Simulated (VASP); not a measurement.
These are PBE GGA, VASP's PBE PAW potentials (set 64) (plane waves; VASP) values and carry that method's errors.

VASP input:

File KPOINTS:
```
K-points
0
gamma
 6 6 1
0 0 0
```

### INCAR
```
SYSTEM = CdF2(111) slab
PREC = Normal
ENCUT = 450
EDIFF = 1E-5
NELM = 100
ALGO = Normal
LREAL = .FALSE.
LASPH = .TRUE.
ISMEAR = 0
SIGMA = 0.05
GGA = PE
LMAXMIX = 4
LWAVE = .TRUE.
LCHARG = .FALSE.
NELMIN = 4
LDIPOL = .TRUE.
IDIPOL = 3
DIPOL = 0.5 0.5 0.5
IBRION = 2
ISIF = 2
NSW = 50
EDIFFG = -0.03
```

File POSCAR:
```
CdF2(111) slab
1
    3.8811511408    -0.0000000000    -0.0000000000
   -1.9405755704     3.3611746513     0.0000000000
    0.0000000000     0.0000000000    24.7817255818
F Cd
6 3
Direct
  0.6666670000   0.3333330000   0.3401570000
  0.3333330000   0.6666670000   0.4680310000
  0.0000000000   0.0000000000   0.4040940000
  0.0000000000   0.0000000000   0.5959060000
  0.6666670000   0.3333330000   0.5319690000
  0.3333330000   0.6666670000   0.6598430000
  0.3333330000   0.6666670000   0.3721260000
  0.0000000000   0.0000000000   0.5000000000
  0.6666670000   0.3333330000   0.6278740000
```

POTCAR, in this order: F Cd (PBE.64 set). Program: vasp_std.

**Question.** What will the output report for the number of irreducible k-points (NKPTS), largest plane-wave count, number of space-group operations, FFT grid (NGX, NGY, NGZ)?

**Answer.** 
```
Quantity                                        Value
--------------------------------------  -------------
number of irreducible k-points (NKPTS)              7
largest plane-wave count                         7057
number of space-group operations                   12
FFT grid (NGX, NGY, NGZ)                20 × 20 × 140
```

The cell is a thin slab with vacuum, built from CdF2 (fluorite): (111) face.
